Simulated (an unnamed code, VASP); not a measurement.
# GaAs (honeycomb GaAs monolayer): VASP beside the unnamed code, part 2 of 2

One calculation is typed for both programs; each brings its own data sets. How far apart do they land? Of the first pair: The structure shown is the start of the unnamed-code relaxation below; VASP solves that cell, so the two are compared at the walk's first step.

VASP 6.6.1 and the unnamed code.

So far: The structure; the unnamed code: relaxation, PBE with D3(BJ); VASP: single point, PBE with D3(BJ), start cell, pair 1.

**3. VASP: single point, PBE with D3(BJ), start cell, pair 1 (continued)**

Level of this step: PBE with D3(BJ); plane waves and PAW (As, Ga_d) (VASP).

Numbers of over 12 decimals in the logs are rounded to 6 here.

Parts of OUTCAR (step 3):

```text
ion  position               nearest neighbor table
   1  0.667  0.333  0.491-   2 2.41   2 2.41   2 2.41
   2  0.333  0.667  0.509-   1 2.41   1 2.41   1 2.41

  LATTYP: Found a hexagonal cell.
 ALAT       =     4.0500000000
 C/A-ratio  =     7.9456790123

 Subroutine GETGRP returns: Found  6 space group operations
 (whereof  6 operations were pure point group operations)

The static configuration has the point symmetry C_3v.

 Found     19 irreducible k-points:

   k-points           NKPTS =     19   k-points in BZ     NKDIM =     19   number of bands    NBANDS=     15

   dimension x,y,z NGX =    28 NGY =   28 NGZ =  210
   dimension x,y,z NGXF=    56 NGYF=   56 NGZF=  420

   ENCUT  =  400.0 eV  29.40 Ry    5.42 a.u.   6.60  6.60 52.48*2*pi/ulx,y,z

   NELECT =      18.0000    total number of electrons

 k-points in reciprocal lattice and weights: Automatic mesh
   0.00000000  0.00000000  0.00000000       0.007
   0.08333333  0.00000000  0.00000000       0.042
   0.16666667  0.00000000  0.00000000       0.042
   0.25000000  0.00000000  0.00000000       0.042
   0.33333333 -0.00000000  0.00000000       0.042
   0.41666667 -0.00000000  0.00000000       0.042
   0.50000000  0.00000000  0.00000000       0.021
   0.08333333  0.08333333  0.00000000       0.042
   0.16666667  0.08333333  0.00000000       0.083
[...]
0.33333333  0.25000000  0.00000000       0.083
   0.33333333  0.33333333  0.00000000       0.014

 dipolmoment           0.000000      0.000000     -0.059691 electrons x Angstroem

 average (electrostatic) potential at core
       1 -57.9822       2 -74.2703

 E-fermi :  -3.7699

 k-point     1 :       0.0000    0.0000    0.0000
  band No.  band energies     occupation
    ...
      5     -18.6574      2.00000
      6     -15.4187      2.00000
      7      -6.8062      2.00000
      8      -4.4751      2.00000
      9      -4.4751      2.00000
     10      -3.2600      0.00007
     11      -0.9291      0.00000
     12       0.4920      0.00000
     13       0.6562      0.00000
     14       0.6562      0.00000
    ...

 k-point     2 :       0.0833    0.0000    0.0000
  band No.  band energies     occupation
    ...
      5     -18.6556      2.00000
      6     -15.3545      2.00000
      7      -6.8490      2.00000
      8      -5.2097      2.00000
      9      -4.6076      2.00000
     10      -2.5356      0.00000
     11      -0.8523      0.00000
     12       0.5209      0.00000
     13       0.5802      0.00000
     14       0.8604      0.00000
    ...

 k-point     3 :       0.1667    0.0000    0.0000
  band No.  band energies     occupation
    ...
      5     -18.6504      2.00000
      6     -15.1666      2.00000
      7      -7.2815      2.00000
      8      -5.8232      2.00000
      9      -4.9248      2.00000
     10      -1.8680      0.00000
     11      -0.7334      0.00000
     12       0.5979      0.00000
     13       0.8397      0.00000
     14       1.1111      0.00000
    ...

 Edisp (eV)   -0.26181

  Total      -0.39359    -0.39359    -0.05866    -0.00000    -0.00000     0.00000
  in kB      -1.37950    -1.37950    -0.20560    -0.00000    -0.00000     0.00000
  external pressure =       -0.99 kB  Pullay stress =        0.00 kB

  energy-cutoff  :      400.00
  volume of cell :      457.12
      direct lattice vectors                 reciprocal lattice vectors
     4.050000000  0.000000000  0.000000000     0.246913580  0.142555617  0.000000000
    -2.025000000  3.507403000  0.000000000     0.000000000  0.285111235  0.000000000
     0.000000000  0.000000000 32.180000000     0.000000000  0.000000000  0.031075202

 POSITION                                       TOTAL-FORCE (eV/Angst)
 -----------------------------------------------------------------------------------
      2.02500      1.16913     15.80000         0.000000      0.000000      0.003727
      0.00000      2.33827     16.38000        -0.000000      0.000000     -0.003727
 -----------------------------------------------------------------------------------
    total drift:                                0.000004     -0.000083      0.000289

  FREE ENERGIE OF THE ION-ELECTRON SYSTEM (eV)
  ---------------------------------------------------
  free  energy   TOTEN  =        -7.7283129888 eV

  energy  without entropy=       -7.7283123564  energy(sigma->0) =       -7.72831267

 vacuum level on the upper side and lower side of the slab         0.468         1.228

 total charge
# of ion       s       p       d       tot
------------------------------------------
    1        1.235   1.526   0.024   2.786
    2        0.936   0.703   9.973  11.612
--------------------------------------------------
tot          2.172   2.229   9.998  14.398

[... 3 further parts left out ...]
```

**4. Comparison**

Known differences besides the potentials themselves: the unnamed code cuts the interaction across the vacuum, VASP repeats the sheet with a dipole correction (LDIPOL); the data sets hold 28 valence electrons in the unnamed code (on its default PAW (the set named soft_2) files) and 18 in VASP; the cutoff is 420 eV in the unnamed code and 400 eV in VASP. Total energies have different zeros and are not compared.

The largest component of a force difference here is 14 meV/Å. Where the cell holds vacuum, a pressure given here is an average over it and none of the material.

**5. The unnamed code: relaxation, PBE with D3(BJ)**

This run makes the geometry at which the two programs are then compared.

The structure compared here is the end of the unnamed-code relaxation.

This is the run of step 2 again, met here at its other cell.

**6. VASP: single point, PBE with D3(BJ), relaxed cell, pair 2**

The same cell, functional, mesh and smearing now go to VASP, with its own data sets.

INCAR reads:

```
SYSTEM = GaAs
PREC = Accurate
ENCUT = 400
EDIFF = 1E-06
NELM = 120
ISMEAR = -1
SIGMA = 0.05
LREAL = .FALSE.
ALGO = Normal
GGA = PE
IVDW = 12
NBANDS = 15
LORBIT = 11
LWAVE = .FALSE.
LCHARG = .FALSE.
ISIF = 2
LDIPOL = .TRUE.
IDIPOL = 3
DIPOL = 0.5 0.5 0.5
LVHAR = .TRUE.
LASPH = .TRUE.
GGA_COMPAT = .FALSE.
EFERMI = MIDGAP
NELMDL = -8
```

POSCAR reads:

```
GaAs
1.0
    4.0237486229      0.0000000000      0.0000000000
   -2.0118743114      3.4846685258      0.0000000000
    0.0000000000      0.0000000000     32.1799999985
As Ga
1 1
Direct
    0.6666666667      0.3333333333      0.4908695806
    0.3333333333      0.6666666667      0.5091304194
```

KPOINTS reads:

```
Automatic mesh
0
Gamma
12 12 1
0 0 0
```

The projector-augmented-wave data sets are As and Ga_d (PBE family, release 64).

The run is started by

```sh
> mpirun -np 1 vasp_std
```

Log:

```text
[... set-up lines as in an earlier step ...]
 entering main loop
       N       E                     dE             d eps       ncg     rms          rms(c)
DAV:   1     0.688987485681E+02    0.68899E+02   -0.60664E+03   730   0.664E+02
DAV:   2    -0.874999479024E+00   -0.69774E+02   -0.67634E+02   703   0.160E+02
DAV:   3    -0.749941790390E+01   -0.66244E+01   -0.65896E+01   744   0.492E+01
DAV:   4    -0.778573975623E+01   -0.28632E+00   -0.28554E+00   824   0.114E+01
[...]
DAV:  22    -0.746442805547E+01   -0.43831E-05   -0.11185E-07   642   0.205E-03    0.350E-04
DAV:  23    -0.746443491618E+01   -0.68607E-05   -0.31498E-07   537   0.165E-03    0.196E-04
DAV:  24    -0.746443522558E+01   -0.30939E-06   -0.10484E-08   663   0.675E-04
   1 F= -.77301501E+01 E0= -.77301500E+01  d E =-.170130E-06
```

OUTCAR, selected parts (step 6):

```text
 Edisp (eV)   -0.26571

  Total       0.00493     0.00493    -0.04852     0.00000     0.00000     0.00000
  in kB       0.01751     0.01751    -0.17227     0.00000     0.00000     0.00000
  external pressure =       -0.05 kB  Pullay stress =        0.00 kB

 POSITION                                       TOTAL-FORCE (eV/Angst)
 -----------------------------------------------------------------------------------
      2.01187      1.16156     15.79618         0.000000     -0.000000     -0.013025
     -0.00000      2.32311     16.38382        -0.000000      0.000000      0.013025
 -----------------------------------------------------------------------------------
    total drift:                                0.000005     -0.000004      0.000476

  FREE ENERGIE OF THE ION-ELECTRON SYSTEM (eV)
  ---------------------------------------------------
  free  energy   TOTEN  =        -7.7301500780 eV

  energy  without entropy=       -7.7301499078  energy(sigma->0) =       -7.73014999

[... 1 part as in an earlier step ...]

[... 2 further parts left out ...]
[key lines of the parts left out:]
E-fermi :  -3.6859
```

**7. Comparison**

What differs besides the data sets and the points named for the pairs above, as far as they apply: the data sets hold 28 valence electrons in the unnamed code (on its default PAW (the set named soft_2) files) and 18 in VASP. Total energies have different zeros and are not compared.

Compared:

```
              quantity  unnamed  VASP  difference
gap on the k mesh (eV)   1.232  1.220      +0.012
```

The largest component of a force difference here is 15 meV/Å. A gap on the mesh is an upper bound, since the band edges may lie between its points. Where the cell holds vacuum, a pressure given here is an average over it and none of the material.

**8. Summary of results**

```yaml
r_m_s_force_difference_single_point_pbe_with_d3_bj_start_cell_pair_1: 8.3 meV/Å
difference_in_gap_on_the_k_mesh_single_point_pbe_with_d3_bj_relaxed_cell_pair_2: 0.012 eV
r_m_s_force_difference_single_point_pbe_with_d3_bj_relaxed_cell_pair_2: 8.7 meV/Å
```

What this shows: The r.m.s. force difference is 8.7 meV/Å (single point, PBE with D3(BJ), relaxed cell, pair 2), within the 12 meV/Å picked in this series as the mark of a large difference. The data sets hold unlike numbers of valence electrons (28 in the unnamed code and 18 in VASP), so part of the differences may come from the potentials. Such differences can come from data sets, numerical settings and the points named under the comparisons, not from the functional's error against experiment.

[Lines on the potential files, build, host, timing and source positions are cut from VASP's logs without a mark.]

[Logs are printed without paths, hosts, clocks, repeated set-up lines and the standing remarks that a program may print on its own settings, such as how far it seeks lower states.]

[Hosts, paths, dates, database ids (printed as entryN), source tags and the programs' standing remarks are cut or masked in the printed files.]

[VASP runs that did not converge can be left out without a line of their own.]
